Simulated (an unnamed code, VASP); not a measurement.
# BiSb: VASP beside the unnamed code, part 2 of 2

Wanted: the spread between two codes on one cell, functional and k mesh. The cell is generated by rule, not measured, and may not be a known phase. The cell is taken from a series of runs on this material, whose earlier steps may have relaxed, scaled, displaced or heated it; both programs get it as it stands.

VASP 6.6.1 and the unnamed code.

So far: Starting point; VASP: zone-centre phonons, PBEsol.

The structure was built from a prototype and need not be the compound's stable phase.

## (3) the unnamed code: zone-centre phonons, PBEsol

Level of this step: the unnamed code beside VASP: Kohn-Sham DFT, plane waves, PBEsol (unnamed code).

The unnamed code runs on its default PAW (the set named soft_2) files.

The same cell, functional, mesh and smearing now go to the unnamed code, which takes its cutoff from its data sets.

Input file input.yaml:

```yaml
crystal:
  lattice:
    - [4.3494389625, 0.0, 0.0]
    - [-2.1747194812, 3.7667246338, 0.0]
    - [0.0, 0.0, 7.7221516649]
  atoms:
    - { symbol: Bi, position: [0.0, 0.0, 0.0] }
    - { symbol: Bi, position: [0.0, 0.0, 0.5] }
    - { symbol: Sb, position: [0.3333333333, 0.6666666667, 0.25] }
    - { symbol: Sb, position: [0.6666666667, 0.3333333333, 0.75] }
kpoints:
  mp_grid: { grid: [10, 10, 6] }
hamiltonian:
  xc: pbesol
scf:
  occupations: { method: methfessel_paxton, width: 0.15 }
output:
  eigenvalues: true
phonons:
  method: dfpt
```

Started as:

```
> dft run input.yaml --threads 4 --pin off --max-ram 7168MiB --backend cpu --events-out ev --progress --plain --runs-dir out
```

Numbers of over 12 decimals in the logs are rounded to 6 here.

The log of the run:

```text
Engine: dft, aarch64-unknown-linux-gnu
Pseudopotentials: kind: paw
Pseudopotential: Bi, paw, valence charge 15, recommended cutoff 420 eV (normal), Bi.paw
Pseudopotential: Sb, paw, valence charge 15, recommended cutoff 420 eV (normal), Sb.paw
Functional definition: PBEsol
  exchange = pbesol_x
  correlation = pbesol_c
Crystal: 4 atoms, lattice volume = 126.513 Å³
Basis set: ecut = 420 eV, 2467 PW (Γ), exchange–correlation on 60×60×108 points (8 copies of the dense FFT grid, shifted against one another)
Bands: 36, of which v1, the nominal top of the filled ones, is band 30 counted from 1 (29 counted from 0)
Symmetry: 24 space group operations
k-points: 172 of 600 (irreducible under 2 space group operations, time reversal used)
Non-local potential: Bi, projectors of the file, l = 0: 2, l = 1: 2, l = 2: 2, l = 3: 2
Non-local potential: Sb, projectors of the file, l = 0: 2, l = 1: 2, l = 2: 2, l = 3: 2
PAW form: soft (Blöchl's): semilocal exchange-correlation on the pseudo side does not see the compensation charge
PAW frozen core: Bi, regenerated for the run's functional, and the local potential with it (the file was generated under x = pbe(κ = 0.804, μ = 0.219515), c = pbe(β = 0.066725))
PAW frozen core: Sb, regenerated for the run's functional, and the local potential with it (the file was generated under x = pbe(κ = 0.804, μ = 0.219515), c = pbe(β = 0.066725))
PAW one-centre angular grid: Bi, 590 points (default); XC on 64 Gauss nodes
PAW one-centre angular grid: Sb, 590 points (default); XC on 64 Gauss nodes
Initial density: superposition of atomic densities (neutral atoms: chi_scale 0, normalization atom), corrected by the library's trained network
Initial wavefunctions: pseudopotential atomic-orbital guess
Functional: x = pbesol(κ = 0.804, μ = 0.123457), c = pbesol(β = 0.046)
SCF iter   1: F=—  HF=-37299.877902 eV  |F-HF|=—  |Δ(HF+E_count)|=         —  Δρ=2.18e-3  dr2=5.55e-3  ethr=1.77e-3  ⟨swp⟩=6.4  Hψ=25406  notcnv=0
preconditioner: auto → Kerker (q_TF=auto, 2.409 Å⁻¹)  [metal: Δε(μ)=0.007 eV  Ē_g=7.969 eV  σ=0.150 eV  W_gap=0.04  n_scr=34 (ndim 8)  ℏωp=14.8 eV  f_vac=0.000  D(μ)=2.26/eV (n_scr^D=10)]
SCF iter   2: F=—  HF=-37299.874180 eV  |F-HF|=—  |Δ(HF+E_count)|=   3.72e-3  S|Δr|=    0.00e0  Δρ=1.48e-3  dr2=2.29e-3  ethr=9.25e-6  ⟨swp⟩=2.2  Hψ=11252  notcnv=0
SCF iter   3: F=—  HF=-37299.874174 eV  |F-HF|=—  |Δ(HF+E_count)|=   5.82e-6  S|Δr|=    0.00e0  Δρ=7.49e-4  dr2=4.05e-4  ethr=3.82e-6  ⟨swp⟩=2.0  Hψ=11174  notcnv=0
SCF iter   4: F=—  HF=-37299.873918 eV  |F-HF|=—  |Δ(HF+E_count)|=   2.56e-4  S|Δr|=    0.00e0  Δρ=2.22e-4  dr2=3.96e-5  ethr=6.76e-7  ⟨swp⟩=2.0  Hψ=11163  notcnv=0
SCF iter   5: F=—  HF=-37299.873907 eV  |F-HF|=—  |Δ(HF+E_count)|=   1.13e-5  S|Δr|=    0.00e0  Δρ=3.76e-5  dr2=2.20e-6  ethr=6.59e-8  ⟨swp⟩=2.0  Hψ=11142  notcnv=0
SCF iter   6: F=—  HF=-37299.873903 eV  |F-HF|=—  |Δ(HF+E_count)|=   4.25e-6  S|Δr|=    0.00e0  Δρ=1.55e-5  dr2=2.56e-7  ethr=3.67e-9  ⟨swp⟩=2.0  Hψ=11000  notcnv=0
SCF iter   7: F=—  HF=-37299.873903 eV  |F-HF|=—  |Δ(HF+E_count)|=   9.48e-8  S|Δr|=    0.00e0  Δρ=3.13e-6  dr2=1.69e-8  ethr=4.26e-10  ⟨swp⟩=2.0  Hψ=11181  notcnv=0
SCF iter   8: F=—  HF=-37299.873903 eV  |F-HF|=—  |Δ(HF+E_count)|=   2.25e-9  S|Δr|=    0.00e0  Δρ=1.57e-6  dr2=3.08e-9  ethr=2.81e-11  ⟨swp⟩=2.0  Hψ=7776  notcnv=0
SCF iter   9: F=—  HF=-37299.873903 eV  |F-HF|=—  |Δ(HF+E_count)|=  4.51e-10  S|Δr|=    0.00e0  Δρ=6.98e-7  dr2=4.21e-10  ethr=5.14e-12  ⟨swp⟩=2.0  Hψ=11194  notcnv=0
SCF iter  10: F=—  HF=-37299.873903 eV  |F-HF|=—  |Δ(HF+E_count)|=  2.04e-10  S|Δr|=    0.00e0  Δρ=1.33e-7  dr2=1.67e-11  ethr=1.00e-12  ⟨swp⟩=2.0  Hψ=10383  notcnv=0
SCF iter  11: F=-37299.873903 eV  HF=-37299.873903 eV  |F-HF|=0.00e0  |Δ(HF+E_count)|=  1.46e-11  S|Δr|=    0.00e0  Δρ=1.27e-8  dr2=1.34e-13  ethr=1.00e-12  ⟨swp⟩=9.9  Hψ=32740  notcnv=0
SCF 1 converged in 11 iterations: F = -37299.873903 eV  dr2 = 1.34e-13
  greatest PAW one-centre occupation: 0.996 electrons in one spin orbital (limit 2), on the Sb atom at site 3 (counted from 0), in its partial waves of l = 2
DFPT response loops at Γ: preconditioner auto → Kerker (q_TF=auto, 2.409 Å⁻¹) (partly filled bands, converged f_vac=0.000); β = 1.00, the filter's whole step (`scf.mixing.beta` (0.50) is not read by the response loops under this deck's `scf.mixing.preconditioner`; to damp them name `kerker` or `kerker_dos`, under which they read `scf.mixing.beta`, and type it under 1.00, their step now; both keys bind the ground state too); Broyden in place of MSR1
SCF converged after 11 iterations
Stability not checked: this state was not tested for a lower state beside it, because cold or Methfessel-Paxton smearing, or corrected tetrahedra, fill the levels in a way that the test cannot read (fill_not_monotonic; see scf.lower_state_search)
Free energy (F): -37299.873903 eV
Harris-Foulkes:  -37299.873903 eV  (|F-HF|=0.00e0)
Internal energy: -37299.870236 eV  (E = F + TS)
E sigma→0 (E₀):  -37299.872986 eV
Entropy (-TS):   -0.003667 eV (-0.917 meV/atom)
Fermi energy:    10.151993 eV
--- Per-component energies (eV) ---
  E_band       = -535.523144
  E_kinetic    = 1019.954897
  E_local      = -6201.001014  (includes V_loc(G=0)·N_el)
  E_nonlocal   = 1852.626055
  E_hartree    = 2418.679708
  E_xc         = -575.992729
  E_vxc        = -482.088631  (∫ρ·V_xc dr)
  E_paw        = -30018.042050  (= ΣΔE_a)
  E_vpaw       = -1562.372925  (= ΣTr[D̂ρ^β])
  E_aug_tail   = -0.000929  (compensation charges beyond the density's cutoff)
  E_ewald      = -5796.937392
  E_core_change = 0.843218  (= ΣΔE_core)
  E_smearing   = -0.003667  (= −TS)
  E_closure    = 0.000000  (closes the sum)
  Σ components = -37299.873903   (vs F -37299.873903, Δ=0.00e0)
--- Band table (eV; the first three rows and the last of 172) ---
  k-point 0: bands = [... 26 lower, 8.6370, 10.0613, 10.0613, 10.1742, 10.5387, 10.8589, 10.8589, 12.5074, ... 2 higher]
  k-point 1: bands = [... 26 lower, 8.6971, 9.7455, 9.8603, 9.8603, 11.0320, 11.0492, 11.0492, 12.3963, ... 2 higher]
  k-point 2: bands = [... 26 lower, 8.8728, 9.2508, 9.4980, 9.4980, 11.3975, 11.3975, 11.7148, 12.1185, ... 2 higher]
  k-point 171: bands = [... 26 lower, 6.8686, 7.3625, 8.4600, 9.2579, 11.1951, 11.7909, 12.7941, 13.4779, ... 2 higher]
--- Phonons (Γ-DFPT): 4 representative perturbations + reference, on 172 of 600 k-points (Σ response iterations 12) ---
  k mesh reduced under 2 symmetry operations, with k and −k counted as one. Each operation leaves every solved perturbation unchanged. A smaller set is not used because it would not reduce the number of displacements times k-points to solve
  ASR residual: 2.570e-5 → 0.000e0 eV/Å²; symmetrization residual: 9.700e-5 eV/Å²
  ASR residual per site (eV/Å²): 2.12e-5 2.12e-5 2.57e-5 2.57e-5
  Γ frequencies (cm⁻¹): -76.92 0.00 0.00 0.00 45.60 45.60 89.34 89.34 102.06 102.06 103.89 122.65
  non-analytic LO–TO correction: not included (Born effective charges unavailable; polar crystals: no LO–TO splitting at Γ)
```

Elapsed: 1.8 min, on 4 threads of Arm Neoverse V2, shared host.

## (4) Comparison

Known differences besides the potentials themselves: the data sets hold 60 valence electrons in the unnamed code (on its default PAW (the set named soft_2) files) and 40 in VASP; the cutoff is 420 eV in the unnamed code and 500 eV in VASP; the unnamed code makes its cores anew for this functional, VASP keeps those of its PBE data sets. Total energies have different zeros and are not compared.

Both answers:

```csv
quantity,unnamed code,VASP,difference
"optical mode 1 (imaginary, printed as negative) (cm⁻¹)",-76.9,-75.6,-1.3
optical mode 2 to 3 (cm⁻¹),45.6,46.5,-0.9
optical mode 4 to 5 (cm⁻¹),89.3,90.5,-1.31 %
optical mode 6 to 7 (cm⁻¹),102.1,102.2,-0.16 %
optical mode 8 (cm⁻¹),103.9,103.7,+0.17 %
optical mode 9 (cm⁻¹),122.7,123.5,-0.66 %
```

Modes are paired by rising frequency, not by their patterns, so a pair may set unlike modes beside each other; they are those without the splitting of longitudinal modes.

## (5) Outcome

```json
{"r.m.s. difference of the optical zone-centre modes, each program's sorted by frequency (zone-centre phonons, PBEsol)": "0.87 cm⁻¹", "difference in optical mode 4 to 5 (zone-centre phonons, PBEsol)": "-1.3 %"}
```

What this shows: The r.m.s. difference of the optical zone-centre modes, each program's sorted by frequency is 0.87 cm⁻¹ (zone-centre phonons, PBEsol). The data sets hold unlike numbers of valence electrons (60 in the unnamed code and 40 in VASP), so part of the differences may come from the potentials. Among the rows given in per cent, the largest difference of the zone-centre phonons, PBEsol pair is in optical mode 4 to 5, -1.3 %. Such differences can come from data sets, numerical settings and the points named under the comparisons, not from the functional's error against experiment.

[Lines on the potential files, build, host, timing and source positions are cut from VASP's logs without a mark.]

[Logs are printed without paths, hosts, clocks, repeated set-up lines and the standing remarks that a program may print on its own settings, such as how far it seeks lower states.]

[Hosts, paths, dates, database ids (printed as entryN), source tags and the programs' standing remarks are cut or masked in the printed files.]

[VASP runs that did not converge can be left out without a line of their own.]
